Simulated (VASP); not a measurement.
Level of theory: LDA (Ceperley-Alder, Perdew-Zunger), VASP's LDA PAW potentials (set 64) (plane waves; VASP).

VASP ran on this input.

**POSCAR**
```
MoTe2
1.0
  1.6768311364  -2.9043557820   0.0000000000
  1.6768311364   2.9043557820   0.0000000000
  0.0000000000   0.0000000000  12.9197779962
Te Mo
4 2
direct
  0.3333330000   0.6666670000   0.8905515047
  0.6666670000   0.3333330000   0.3905515047
  0.6666670000   0.3333330000   0.1094484953
  0.3333330000   0.6666670000   0.6094484953
  0.3333330000   0.6666670000   0.2500000000
  0.6666670000   0.3333330000   0.7500000000
```

**INCAR**
```
SYSTEM = MoTe2
PREC = Accurate; ENCUT = 500; LREAL = .FALSE.
LASPH = .TRUE.
EDIFF = 1E-6; NELM = 100; ALGO = Normal
LMAXMIX = 4
ISMEAR = 0; SIGMA = 0.05
IBRION = 2; NSW = 40; ISIF = 3
EDIFFG = -0.02; PSTRESS = 200
LWAVE = .FALSE.; LCHARG = .FALSE.
```

File KPOINTS:
```
Regular mesh
0
gamma
 8 8 2
0 0 0
```

POTCAR, in this order: Te Mo_sv (LDA.64 set). Program: vasp_std.

What VASP printed:

File OSZICAR:
```
...
DAV:   1    -0.399628754963E+02    0.59526E-01   -0.11071E+00  1331   0.736E+00    0.140E+00
DAV:   2    -0.399436810778E+02    0.19194E-01   -0.20572E-01  1459   0.285E+00    0.976E-01
DAV:   3    -0.399350239284E+02    0.86571E-02   -0.50459E-02  1466   0.972E-01    0.376E-01
DAV:   4    -0.399339601049E+02    0.10638E-02   -0.44968E-03  1413   0.413E-01    0.349E-01
DAV:   5    -0.399340097310E+02   -0.49626E-04   -0.18750E-03  1518   0.238E-01    0.376E-01
DAV:   6    -0.399337616082E+02    0.24812E-03   -0.22343E-03  1429   0.201E-01    0.633E-02
DAV:   7    -0.399337432944E+02    0.18314E-04   -0.16139E-04  1400   0.757E-02    0.739E-02
DAV:   8    -0.399337449354E+02   -0.16411E-05   -0.40301E-06  1254   0.114E-02    0.915E-02
DAV:   9    -0.399337412985E+02    0.36370E-05   -0.13367E-05  1323   0.166E-02    0.372E-02
DAV:  10    -0.399337411086E+02    0.18986E-06   -0.11549E-06   669   0.473E-03
   6 F= -.25381258E+02 E0= -.25380032E+02  d E =-.848276E-01
       N       E                     dE             d eps       ncg     rms          rms(c)
DAV:   1    -0.399117381871E+02    0.22003E-01   -0.26098E+00  1248   0.112E+01    0.215E+00
DAV:   2    -0.398748289330E+02    0.36909E-01   -0.56420E-01  1482   0.411E+00    0.171E+00
DAV:   3    -0.398522520172E+02    0.22577E-01   -0.11092E-01  1381   0.156E+00    0.446E-01
DAV:   4    -0.398495297708E+02    0.27222E-02   -0.12537E-02  1441   0.603E-01    0.295E-01
DAV:   5    -0.398490791084E+02    0.45066E-03   -0.30580E-03  1531   0.323E-01    0.333E-01
DAV:   6    -0.398490689102E+02    0.10198E-04   -0.59788E-04  1466   0.120E-01    0.837E-02
DAV:   7    -0.398490543182E+02    0.14592E-04   -0.11740E-04  1539   0.626E-02    0.507E-02
DAV:   8    -0.398490541001E+02    0.21815E-06   -0.61185E-06  1199   0.146E-02
   7 F= -.25394497E+02 E0= -.25392801E+02  d E =-.132396E-01
       N       E                     dE             d eps       ncg     rms          rms(c)
DAV:   1    -0.398218703946E+02    0.27184E-01   -0.37875E-01  1240   0.430E+00    0.838E-01
DAV:   2    -0.398173690745E+02    0.45013E-02   -0.95338E-02  1533   0.168E+00    0.715E-01
DAV:   3    -0.398130440993E+02    0.43250E-02   -0.20722E-02  1425   0.669E-01    0.180E-01
DAV:   4    -0.398127753996E+02    0.26870E-03   -0.22314E-03  1511   0.227E-01    0.118E-01
DAV:   5    -0.398126355121E+02    0.13989E-03   -0.69936E-04  1561   0.153E-01    0.132E-01
DAV:   6    -0.398126374369E+02   -0.19248E-05   -0.46588E-05  1505   0.338E-02    0.278E-02
DAV:   7    -0.398126368420E+02    0.59488E-06   -0.65289E-06  1288   0.143E-02
   8 F= -.25395581E+02 E0= -.25393954E+02  d E =-.143239E-01
       N       E                     dE             d eps       ncg     rms          rms(c)
DAV:   1    -0.401477827796E+02   -0.33515E+00   -0.43863E+00  1268   0.159E+01    0.413E+00
DAV:   2    -0.400544004217E+02    0.93382E-01   -0.77304E-01  1422   0.571E+00    0.105E+00
DAV:   3    -0.400275071223E+02    0.26893E-01   -0.32836E-01  1437   0.246E+00    0.156E+00
DAV:   4    -0.400183249732E+02    0.91821E-02   -0.29282E-02  1424   0.951E-01    0.376E-01
DAV:   5    -0.400161596875E+02    0.21653E-02   -0.20289E-02  1526   0.806E-01    0.329E-01
DAV:   6    -0.400158565673E+02    0.30312E-03   -0.23056E-03  1512   0.245E-01    0.879E-02
DAV:   7    -0.400158371472E+02    0.19420E-04   -0.25275E-04  1387   0.999E-02    0.355E-02
DAV:   8    -0.400158375319E+02   -0.38477E-06   -0.94637E-06  1329   0.195E-02
   9 F= -.25388585E+02 E0= -.25387383E+02  d E =0.699676E-02
       N       E                     dE             d eps       ncg     rms          rms(c)
DAV:   1    -0.399437687427E+02    0.72068E-01   -0.18418E+00  1268   0.103E+01    0.284E+00
DAV:   2    -0.399034471483E+02    0.40322E-01   -0.29940E-01  1392   0.357E+00    0.667E-01
DAV:   3    -0.398930718750E+02    0.10375E-01   -0.11810E-01  1451   0.148E+00    0.944E-01
DAV:   4    -0.398897628899E+02    0.33090E-02   -0.11199E-02  1410   0.590E-01    0.233E-01
DAV:   5    -0.398890175324E+02    0.74536E-03   -0.70326E-03  1563   0.493E-01    0.245E-01
DAV:   6    -0.398888489537E+02    0.16858E-03   -0.15273E-03  1472   0.187E-01    0.673E-02
DAV:   7    -0.398888365206E+02    0.12433E-04   -0.14424E-04  1453   0.728E-02    0.228E-02
DAV:   8    -0.398888368393E+02   -0.31873E-06   -0.35615E-06  1207   0.114E-02
  10 F= -.25398488E+02 E0= -.25397128E+02  d E =-.290625E-02
       N       E                     dE             d eps       ncg     rms          rms(c)
DAV:   1    -0.399030491387E+02   -0.14213E-01   -0.16163E-01  1319   0.290E+00    0.350E-01
DAV:   2    -0.399001173764E+02    0.29318E-02   -0.72951E-03  1429   0.501E-01    0.192E-01
DAV:   3    -0.398994894921E+02    0.62788E-03   -0.23249E-03  1482   0.298E-01    0.158E-01
DAV:   4    -0.398993809770E+02    0.10852E-03   -0.38856E-04  1541   0.998E-02    0.795E-02
DAV:   5    -0.398993682063E+02    0.12771E-04   -0.55715E-05  1385   0.383E-02    0.415E-02
DAV:   6    -0.398993685720E+02   -0.36570E-06   -0.81534E-06  1368   0.154E-02
  11 F= -.25399225E+02 E0= -.25398074E+02  d E =-.737728E-03
       N       E                     dE             d eps       ncg     rms          rms(c)
DAV:   1    -0.398976799636E+02    0.16882E-02   -0.59389E-03  1305   0.554E-01    0.664E-02
DAV:   2    -0.398975714031E+02    0.10856E-03   -0.26305E-04  1436   0.956E-02    0.410E-02
DAV:   3    -0.398975483052E+02    0.23098E-04   -0.68556E-05  1481   0.508E-02    0.258E-02
DAV:   4    -0.398975447425E+02    0.35627E-05   -0.14435E-05  1543   0.192E-02    0.128E-02
DAV:   5    -0.398975442862E+02    0.45634E-06   -0.49123E-06  1147   0.107E-02
  12 F= -.25399273E+02 E0= -.25398104E+02  d E =-.785715E-03
       N       E                     dE             d eps       ncg     rms          rms(c)
DAV:   1    -0.399347034197E+02   -0.37159E-01   -0.77377E-02  1334   0.218E+00    0.589E-01
DAV:   2    -0.399329022299E+02    0.18012E-02   -0.34307E-02  1430   0.109E+00    0.341E-01
DAV:   3    -0.399315834185E+02    0.13188E-02   -0.89597E-03  1374   0.413E-01    0.145E-01
DAV:   4    -0.399315309425E+02    0.52476E-04   -0.43504E-04  1373   0.116E-01    0.580E-02
DAV:   5    -0.399315062119E+02    0.24731E-04   -0.17849E-04  1516   0.777E-02    0.736E-02
DAV:   6    -0.399315022525E+02    0.39594E-05   -0.71585E-05  1509   0.356E-02    0.129E-02
DAV:   7    -0.399315013331E+02    0.91943E-06   -0.36765E-06  1149   0.110E-02
  13 F= -.25399349E+02 E0= -.25398180E+02  d E =-.755018E-04
       N       E                     dE             d eps       ncg     rms          rms(c)
DAV:   1    -0.399185804430E+02    0.12922E-01   -0.12264E-02  1334   0.866E-01    0.235E-01
DAV:   2    -0.399183006292E+02    0.27981E-03   -0.52472E-03  1423   0.427E-01    0.132E-01
DAV:   3    -0.399180976262E+02    0.20300E-03   -0.13411E-03  1367   0.159E-01    0.586E-02
DAV:   4    -0.399180905916E+02    0.70346E-05   -0.66841E-05  1387   0.440E-02    0.214E-02
DAV:   5    -0.399180863689E+02    0.42227E-05   -0.29109E-05  1517   0.320E-02    0.273E-02
DAV:   6    -0.399180856039E+02    0.76504E-06   -0.10964E-05  1299   0.140E-02    0.404E-03
DAV:   7    -0.399180855043E+02    0.99539E-07   -0.50141E-07   627   0.460E-03
  14 F= -.25399398E+02 E0= -.25398230E+02  d E =-.124198E-03
       N       E                     dE             d eps       ncg     rms          rms(c)
DAV:   1    -0.399147540512E+02    0.33316E-02   -0.12382E-02  1240   0.697E-01    0.157E-01
DAV:   2    -0.399146853792E+02    0.68672E-04   -0.55701E-04  1431   0.132E-01    0.650E-02
DAV:   3    -0.399146665503E+02    0.18829E-04   -0.32544E-05  1453   0.354E-02    0.350E-02
DAV:   4    -0.399146608284E+02    0.57219E-05   -0.12722E-05  1469   0.208E-02    0.111E-02
DAV:   5    -0.399146607283E+02    0.10013E-06   -0.25496E-06   929   0.830E-03
  15 F= -.25399483E+02 E0= -.25398309E+02  d E =-.854176E-04
```

### OUTCAR
```
------------------------ aborting loop because EDIFF is reached ----------------------------------------
  FORCE on cell =-STRESS in cart. coord.  units (eV):
  Direction    XX          YY          ZZ          XY          YZ          ZX
  --------------------------------------------------------------------------------------
  Total       14.5305016     14.5304683     14.6108038      0.0000000      0.0000000      0.0000000
  in kB      200.2111439    200.2106853    201.3176023      0.0000000      0.0000000      0.0000000
  external PRESSURE =       0.5798105 kB  Pullay stress =     200.0000000 kB
  volume of cell :      116.28
      direct lattice vectors                 reciprocal lattice vectors
     1.637381159 -2.836024110 -0.000000000     0.305365673 -0.176303156  0.000000000
     1.637381159  2.836024110  0.000000000     0.305365673  0.176303156 -0.000000000
    -0.000000000  0.000000000 12.520256880     0.000000000 -0.000000000  0.079870566
 POSITION                                       TOTAL-FORCE (eV/Angst)
 -----------------------------------------------------------------------------------
      1.63738      0.94534     11.20885        -0.000000      0.000000      0.010556
      1.63738     -0.94534      4.94872         0.000000     -0.000000      0.010556
      1.63738     -0.94534      1.31141        -0.000000     -0.000000     -0.010556
      1.63738      0.94534      7.57154        -0.000000      0.000000     -0.010556
      1.63738      0.94534      3.13006        -0.000000      0.000000      0.000000
      1.63738     -0.94534      9.39019         0.000000     -0.000000      0.000000
 -----------------------------------------------------------------------------------
    total drift:                                0.000000      0.001478     -0.000024
  FREE ENERGIE OF THE ION-ELECTRON SYSTEM (eV)
  ---------------------------------------------------
  free  energy   TOTEN  =       -39.9146607283 eV

  energy  without entropy=      -39.9123127961  energy(sigma->0) =      -39.91348676
  enthalpy is  TOTEN    =       -25.3994830736 eV   P V=       14.5151776546

 reached required accuracy - stopping structural energy minimisation
```
(Selected blocks of OUTCAR.)

### CONTCAR
```
MoTe2
   1.00000000000000
     1.6373811586340017   -2.8360241100141783   -0.0000000000000000
     1.6373811586340017    2.8360241100141783    0.0000000000000000
    -0.0000000000000000    0.0000000000000000   12.5202568795694305
  Te              Mo
     4     2
Direct
     0.3333330000000032    0.6666669999999968    0.8952570652794133
     0.6666669999999968    0.3333330000000032    0.3952570652794131
     0.6666669999999968    0.3333330000000032    0.1047429347205869
     0.3333330000000032    0.6666669999999968    0.6047429347205867
     0.3333330000000032    0.6666669999999968    0.2500000000000000
     0.6666669999999968    0.3333330000000032    0.7500000000000000
```

**OUTCAR**
```
 val. band max:       12.2734183269   @ k =   0.5000   0.0000   0.0000

 cond. band min:      12.3790559956   @ k =   0.2500   0.1250   0.0000


 Fermi energy:        12.3538906911

 k-point     1 :       0.0000    0.0000    0.0000
  band No.  band energies     occupation
      1     -48.4195      2.00000
      2     -48.4195      2.00000
      3     -22.9453      2.00000
      4     -22.9450      2.00000
      5     -22.6026      2.00000
      6     -22.6026      2.00000
      7     -22.6026      2.00000
      8     -22.6026      2.00000
      9      -3.0269      2.00000
     10      -2.3559      2.00000
     11      -1.6984      2.00000
     12      -0.4576      2.00000
     13       4.3349      2.00000
     14       7.1565      2.00000
     15       7.2541      2.00000
     16       9.9531      2.00000
     17      10.0166      2.00000
     18      10.0166      2.00000
     19      10.0701      2.00000
     20      10.0701      2.00000
     21      10.9222      2.00000
     22      10.9222      2.00000
     23      11.0488      2.00000
     24      11.0488      2.00000
     25      12.2659      1.98714
     26      12.7128      0.00000
     27      15.1921      0.00000
     28      15.1921      0.00000
     29      15.2935      0.00000
     30      15.2935      0.00000
     31      15.7265      0.00000

 k-point     2 :       0.1250    0.0000    0.0000
  band No.  band energies     occupation
      1     -48.4154      2.00000
      2     -48.4154      2.00000
      3     -22.9351      2.00000
      4     -22.9349      2.00000
      5     -22.6463      2.00000
      6     -22.6463      2.00000
      7     -22.6125      2.00000
      8     -22.6125      2.00000
      9      -2.7388      2.00000
     10      -2.1185      2.00000
     11      -1.4144      2.00000
     12      -0.2833      2.00000
     13       4.6471      2.00000
     14       7.1720      2.00000
     15       7.4389      2.00000
     16       9.4143      2.00000
     17       9.5611      2.00000
...
```

Energy and stress use the plane-wave basis of the starting cell. Unless said otherwise, spin-orbit coupling is left out, though it shifts the bands of the heavy elements here.

The compound is MoTe2 in the 2H layered structure. This run relaxes it under an external pressure of 20 GPa. At this pressure and level it is a metal: its bands overlap, so the printed "val. band max" and "cond. band min" are only the nearest levels on the mesh around the Fermi energy, not the edges of a gap. Symmetry was kept, so distortions that lower it aren't found.
